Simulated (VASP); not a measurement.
# CdSe in VASP: further runs, part 2 of 2

VASP 6.6.1.

### Step 3. Single point, PBEsol

Input file INCAR:

```
ALGO = Normal ; EDIFF = 1E-6
ENCUT = 400 ; GGA = PS
GGA_COMPAT = F ; ISIF = 2
ISMEAR = -1 ; LASPH = T
LCHARG = T ; LELF = T
LREAL = F ; LVHAR = T
LWAVE = F ; NBANDS = 26
NELM = 120 ; PREC = Accurate
SIGMA = 0.05
```

Input file KPOINTS:

```
k-points
0
Gamma
  6 6 4
```

Input file POSCAR:

```
CdSe
1.0
    3.0329650000      3.0329650000      0.0000000000
   -3.0329650000      3.0329650000      0.0000000000
    0.0000000000      0.0000000000      6.1026686477
Cd Se
2 2
Direct
    0.0000000000      0.0000000000      0.0000000000
    0.5000000000      0.5000000000      0.5000000000
    0.5000000000      0.0000000000      0.2500000000
    0.0000000000      0.5000000000      0.7500000000
```

Potentials or basis: VASP PAW PBE potentials, release 64 (Cd, Se).

Started as:

```bash
$ cat potpaw_PBE.64/Cd/POTCAR potpaw_PBE.64/Se/POTCAR > POTCAR
$ mpirun -np 1 vasp_std > vasp.out
```

OUTCAR:

```text
EDIFF = 1E-6
   ENCUT = 400
   GGA = PS
   ISIF = 2
   ISMEAR = -1
   LASPH = T
   LREAL = F
   NELM = 120
   PREC = Accurate

 ion  position               nearest neighbor table
   1  0.000  0.000  0.000-   3 2.63   4 2.63   4 2.63   3 2.63
   2  0.500  0.500  0.500-   3 2.63   4 2.63   3 2.63   4 2.63
   3  0.500  0.000  0.250-   1 2.63   2 2.63   2 2.63   1 2.63
   4  0.000  0.500  0.750-   1 2.63   2 2.63   1 2.63   2 2.63

  LATTYP: Found a simple tetragonal cell.
 ALAT       =     4.2892602372
 C/A-ratio  =     1.4227788267

  Lattice vectors:

 A1 = (   3.0329650000,   3.0329650000,   0.0000000000)
 A2 = (  -3.0329650000,   3.0329650000,   0.0000000000)
 A3 = (   0.0000000000,   0.0000000000,   6.1026686477)

Analysis of symmetry for initial positions (statically):
=====================================================================
 Subroutine PRICEL returns following result:

  LATTYP: Found a body centered tetragonal cell.
 ALAT       =     4.2892602372
 C/A-ratio  =     1.4227788267

  Lattice vectors:

 A1 = (   3.0329650000,   0.0000000000,  -3.0513343238)
 A2 = (  -3.0329650000,   0.0000000000,  -3.0513343238)
 A3 = (   0.0000000000,   3.0329650000,   3.0513343238)

   2 primitive cells build up your supercell.

 Routine SETGRP: Setting up the symmetry group for a
 simple tetragonal supercell.

 Subroutine GETGRP returns: Found  8 space group operations
 (whereof  8 operations were pure point group operations)
 out of a pool of 16 trial point group operations.

The static configuration has the point symmetry D_2d.

Analysis of symmetry for dynamics (positions and initial velocities):
=====================================================================
 Subroutine PRICEL returns following result:

  LATTYP: Found a body centered tetragonal cell.
 ALAT       =     4.2892602372
 C/A-ratio  =     1.4227788267

  Lattice vectors:

 A1 = (   3.0329650000,   0.0000000000,  -3.0513343238)
 A2 = (  -3.0329650000,   0.0000000000,  -3.0513343238)
 A3 = (   0.0000000000,   3.0329650000,   3.0513343238)

   2 primitive cells build up your supercell.

 Routine SETGRP: Setting up the symmetry group for a
 simple tetragonal supercell.

 Subroutine GETGRP returns: Found  8 space group operations
 (whereof  8 operations were pure point group operations)
 out of a pool of 16 trial point group operations.

The dynamic configuration has the point symmetry D_2d.

 Subroutine INISYM returns: Found  8 space group operations
 (whereof  8 operations are pure point group operations),
 and found     2 'primitive' translations

----------------------------------------------------------------------------------------

                                     Primitive cell

  volume of cell :      56.1377

  direct lattice vectors                    reciprocal lattice vectors
     3.032965000  0.000000000 -3.051334324     0.164855183  0.164855183 -0.163862739
    -3.032965000  0.000000000 -3.051334324    -0.164855183  0.164855183 -0.163862739
     0.000000000  3.032965000  3.051334324     0.000000000  0.329710366  0.000000000

  length of vectors
     4.302268919  4.302268919  4.302268919     0.284965717  0.284965717  0.329710366

  position of ions in fractional coordinates (direct lattice)
     0.000000000  0.000000000  0.000000000
     0.250000000  0.750000000  0.500000000

  ion indices of the primitive-cell ions
   primitive index   ion index
                 1           1
                 2           3

----------------------------------------------------------------------------------------

 KPOINTS: k-points

Automatic generation of k-mesh.
 Grid dimensions read from file:
 generate k-points for:    6    6    4

 Generating k-lattice:

  Cartesian coordinates                     Fractional coordinates (reciprocal lattice)
     0.027475864  0.027475864  0.000000000     0.166666667  0.000000000  0.000000000
    -0.027475864  0.027475864  0.000000000     0.000000000  0.166666667  0.000000000
     0.000000000  0.000000000  0.040965685     0.000000000  0.000000000  0.250000000

  Length of vectors
     0.038856739  0.038856739  0.040965685

  Shift w.r.t. Gamma in fractional coordinates (k-lattice)
     0.000000000  0.000000000  0.000000000

 Subroutine IBZKPT returns following result:
 ===========================================

 Found     30 irreducible k-points:

 Following reciprocal coordinates:
            Coordinates               Weight
  0.000000  0.000000  0.000000      1.000000
  0.166667  0.000000  0.000000      4.000000
  0.333333  0.000000  0.000000      4.000000
  0.500000  0.000000  0.000000      2.000000
  0.166667  0.166667  0.000000      4.000000
  0.333333  0.166667  0.000000      8.000000
[... 16 lines left out ...]
  0.333333  0.000000  0.500000      4.000000
  0.500000  0.000000  0.500000      2.000000
 [... further k-points ...]
   k-points           NKPTS =     30   k-points in BZ     NKDIM =     30   number of bands    NBANDS=     26
   number of dos      NEDOS =    301   number of ions     NIONS =      4
   total plane-waves  NPLWV =  31360
   dimension x,y,z NGX =    28 NGY =   28 NGZ =   40
   dimension x,y,z NGXF=    56 NGYF=   56 NGZF=   80
   ions per type =               2   2
   NGX,Y,Z   is equivalent  to a cutoff of  10.85, 10.85, 10.90 a.u.
   NGXF,Y,Z  is equivalent  to a cutoff of  21.70, 21.70, 21.79 a.u.
 SYSTEM =  unknown system
   PREC   = accura    normal or accurate (medium, high low for compatibility)
   ISTART =      0    job   : 0-new  1-cont  2-samecut
   ICHARG =      2    charge: 1-file 2-atom 10-const
   ISPIN  =      1    spin polarized calculation?
   LNONCOLLINEAR =      F non collinear calculations
   LSORBIT =      F    spin-orbit coupling
   LASPH  =      T    aspherical Exc in radial PAW
   ENCUT  =  400.0 eV  29.40 Ry    5.42 a.u.   6.99  6.99  9.95*2*pi/ulx,y,z
   NELM   =    120;   NELMIN=  2; NELMDL= -5     # of ELM steps
   EDIFF  = 0.1E-05   stopping-criterion for ELM
   LREAL  =      F    real-space projection
[... 7 lines left out ...]
   TEBEG  =    0.0;   TEEND  =   0.0 temperature during run
   PSTRESS=    0.0 pullay stress
   NELECT =      36.0000    total number of electrons
   NUPDOWN=      -1.0000    fix difference up-down
   EMIN   =  10.00;   EMAX   =-10.00  energy-range for DOS
   EFERMI =   0.00;   METHOD = LEGACY
   ISMEAR =    -1;   SIGMA  =   0.05  broadening in eV -4-tet -1-fermi 0-gaus
   EFERMI_NEDOS =   21; number of points for ismear=-14 and -15
   IALGO  =     38    algorithm
   IMIX   =      4    mixing-type and parameters
     AMIX     =   0.40;   BMIX     =  1.00
     AMIX_MAG =   1.60;   BMIX_MAG =  1.00
  volume/ion in A,a.u.               =      28.07       189.42
  Fermi-wavevector in a.u.,A,eV,Ry     =   1.120506  2.117449 17.082569  1.255533
  Thomas-Fermi vector in A             =   2.257153
   LORBIT       =      0    0 simple, 1 ext, 2 COOP (PROOUT), +10 PAW based schemes
   GGA     = PS    functional components
   LHFCALC =     F    Hartree Fock is set to
   AEXX    =    0.0000 exact exchange contribution
   IVDW    =     0    specifies the selected vdW correction
   LEPSILON=     F    determine dielectric tensor
   LRPA    =     F    only Hartree local field effects (RPA)
 non-spin polarized calculation
  energy-cutoff  :      400.00
  volume of cell :      112.28
 maximum number of plane-waves:      2072
 NGX is ok and might be reduce to    28
   NGX = 13   NGY = 13   NGZ = 19

 number of electron      35.9999983 magnetization

 Free energy of the ion-electron system (eV)
  ---------------------------------------------------
  ext. energy  EPLUGINS =         0.00000000
  ---------------------------------------------------
  free energy    TOTEN  =       -12.34681266 eV

  energy without entropy =      -12.34667980  energy(sigma->0) =      -12.34674623

 E-fermi :   1.1086     XC(G=0):  -9.1084

 val. band max:        0.8375110427   @ k =   0.0000   0.0000   0.0000
 cond. band min:       1.3151979982   @ k =   0.0000   0.0000   0.0000
 fundamental gap:      0.4776869555
 Fermi energy:         1.1086256663

 k-point     1 :       0.0000    0.0000    0.0000
  band No.  band energies     occupation
      1     -11.8056      2.00000
      2     -11.3047      2.00000
      3      -7.0902      2.00000
      4      -7.0875      2.00000
      5      -7.0875      2.00000
      6      -6.8963      2.00000
[... 685 lines left out ...]
     25       8.1167      0.00000
     26       8.1167      0.00000

 [... further k-points ...]

------------------------ aborting loop because EDIFF is reached ----------------------------------------

  FORCE on cell =-STRESS in cart. coord.  units (eV):
  Direction    XX          YY          ZZ          XY          YZ          ZX
  --------------------------------------------------------------------------------------
  -------------------------------------------------------------------------------------
  Total        0.0655759      0.0655759     -0.0282096      0.0000000     -0.0000000      0.0000000
  in kB        0.9357727      0.9357727     -0.4025526      0.0000000     -0.0000000      0.0000000
  external PRESSURE =       0.4896643 kB  Pullay stress =       0.0000000 kB

 VOLUME and BASIS-vectors are now :
 -----------------------------------------------------------------------------
  energy-cutoff  :      400.00
  volume of cell :      112.28
      direct lattice vectors                 reciprocal lattice vectors
     3.032965000  3.032965000  0.000000000     0.164855183  0.164855183  0.000000000
    -3.032965000  3.032965000  0.000000000    -0.164855183  0.164855183  0.000000000
     0.000000000  0.000000000  6.102668648     0.000000000  0.000000000  0.163862739

 POSITION                                       TOTAL-FORCE (eV/Angst)
 -----------------------------------------------------------------------------------
      0.00000      0.00000      0.00000         0.000000      0.000000     -0.000000
      0.00000      3.03296      3.05133         0.000000      0.000000      0.000000
      1.51648      1.51648      1.52567        -0.000000     -0.000000     -0.000000
     -1.51648      1.51648      4.57700        -0.000000     -0.000000     -0.000000
 -----------------------------------------------------------------------------------
    total drift:                               -0.000000      0.000000      0.000000

  FREE ENERGIE OF THE ION-ELECTRON SYSTEM (eV)
  ---------------------------------------------------
  free  energy   TOTEN  =       -12.3468126603 eV

  energy  without entropy=      -12.3466798001  energy(sigma->0) =      -12.34674623
```

stdout:

```text
POSCAR found type information on POSCAR CdSe
 POSCAR found :  2 types and       4 ions
 scaLAPACK will be used
 -----------------------------------------------------------------------------
|                                                                             |
|                                                                             |
|     You enforced a specific xc type in the INCAR file but a different       |
|     I HOPE YOU KNOW WHAT YOU ARE DOING!                                     |
|                                                                             |
 -----------------------------------------------------------------------------

 LDA part: xc-table for (Slater+PW92), standard interpolation
 POSCAR, INCAR and KPOINTS ok, starting setup
 FFT: planning ... GRIDC
 FFT: planning ... GRID_SOFT
 FFT: planning ... GRID
 WAVECAR not read
 entering main loop
```

Wall time 53 s (1 thread of AMD EPYC 7R43 (Zen 3), shared host); peak memory 0.17 GiB.

What came out:

- Free energy: -12.3468 eV
- Pressure: 0.0 GPa
- Band gap on the k mesh: 0.48 eV

Levels at points of the mesh, in eV from the valence-band top:
| k point | band 16 | band 17 | band 18 | band 19 | band 20 | band 21 |
| --- | --- | --- | --- | --- | --- | --- |
| (0.00, 0.00, 0.00) | -0.02 | 0.00 | 0.00 | 0.48 | 3.00 | 3.70 |
| (0.50, 0.00, 0.00) | -2.13 | -0.78 | -0.78 | 3.70 | 3.70 | 5.77 |
| (0.50, 0.50, 0.00) | -1.91 | -1.90 | -1.90 | 2.98 | 2.98 | 3.65 |
| (0.00, 0.00, 0.50) | -1.05 | -1.05 | -1.05 | 3.20 | 3.20 | 4.12 |
| (0.50, 0.00, 0.50) | -0.78 | -0.76 | -0.76 | 2.28 | 2.28 | 6.33 |
| (0.50, 0.50, 0.50) | -2.29 | -2.27 | -2.27 | 4.97 | 4.97 | 5.08 |

Caveat: the PAW data sets were made with another functional, which shifts forces and pressure a little.

### Step 4. Single point, PBEsol

Input file INCAR:

```
ALGO     = Normal         # electronic algorithm
EDIFF    = 1E-6           # SCF threshold, eV
ENCUT    = 400            # plane-wave cutoff, eV
GGA      = PS             # functional
GGA_COMPAT= F            
ISIF     = 2              # what is computed and relaxed
ISMEAR   = -1             # smearing method
LASPH    = T              # aspherical terms in the spheres
LCHARG   = T              # write CHGCAR
LELF     = T              # ELF
LREAL    = F              # projectors in reciprocal space
LVHAR    = T            
LWAVE    = F              # write WAVECAR
NBANDS   = 26             # bands
NELM     = 120            # most SCF steps
PREC     = Accurate       # precision mode
SIGMA    = 0.05           # smearing width, eV
```

KPOINTS is that of step 3.

POSCAR, as its differences from that of step 3:

```diff
@@ -4,3 +4,3 @@
    -3.0329650000      3.0329650000      0.0000000000
-    0.0000000000      0.0000000000      6.1026686477
+    0.0000000000      0.0000000000      6.0905530000
 Cd Se
```

Started as:

```bash
$ cat potpaw_PBE.64/Cd/POTCAR potpaw_PBE.64/Se/POTCAR > POTCAR
$ mpirun -np 1 vasp_std > vasp.out
```

It took 52 s on 1 thread of AMD EPYC 7R43 (Zen 3), shared host; peak memory 0.17 GiB.

Results (log left out):

```yaml
Free_energy: -12.3463 eV
Pressure: 0.2 GPa
Band_gap_on_the_k_mesh: 0.48 eV
```

Stress tensor (GPa, compression positive):
```
0.19 0.00 0.00
0.00 0.19 0.00
0.00 0.00 0.09
```

Levels at points of the mesh, in eV from the valence-band top:
```tsv
k point	band 14	band 15	band 16	band 17	band 18	band 19	band 20	band 21	band 22	band 23
(0.00, 0.00, 0.00)	-1.89	-1.89	-0.01	0.00	0.00	0.48	3.00	3.69	5.85	5.85
(0.50, 0.00, 0.00)	-3.69	-2.13	-2.13	-0.79	-0.79	3.70	3.70	5.77	5.77	6.21
(0.50, 0.50, 0.00)	-4.15	-1.91	-1.91	-1.90	-1.90	2.98	2.98	3.66	3.66	9.01
(0.00, 0.00, 0.50)	-2.63	-1.06	-1.06	-1.06	-1.06	3.21	3.21	4.12	4.12	7.58
(0.50, 0.00, 0.50)	-4.48	-0.78	-0.78	-0.76	-0.76	2.29	2.29	6.34	6.34	6.37
(0.50, 0.50, 0.50)	-4.05	-2.29	-2.29	-2.28	-2.28	4.99	4.99	5.08	5.08	6.34
```

Caveat: the PAW data sets were made with another functional, which shifts forces and pressure a little.

### Step 5. Overview

| level | cell | k mesh | cutoff (eV) | gap on the mesh (eV) | pressure (GPa) |
| --- | --- | --- | --- | --- | --- |
| r2SCAN | a = 4.289, b = 4.289, c = 6.103 Å, 4 atoms | 4 × 4 × 2 | 440 | 1.08 | 1.6 |
| PBEsol | a = 4.289, b = 4.289, c = 6.103 Å, 4 atoms | 6 × 6 × 4 | 400 | 0.48 | 0.0 |
| PBEsol | a = 4.289, b = 4.289, c = 6.091 Å, 4 atoms | 6 × 6 × 4 | 400 | 0.48 | 0.2 |

Alike in all rows: task single point; potentials or basis VASP PAW PBE potentials, release 64 (Cd, Se); no spin polarisation; smearing fermi-dirac 0.05 eV.

Caveats: some runs use coarse meshes; the PAW data sets were made with another functional, which shifts forces and pressure a little.

Total energies depend on the potentials used, so only differences within one code and one set of settings carry meaning.
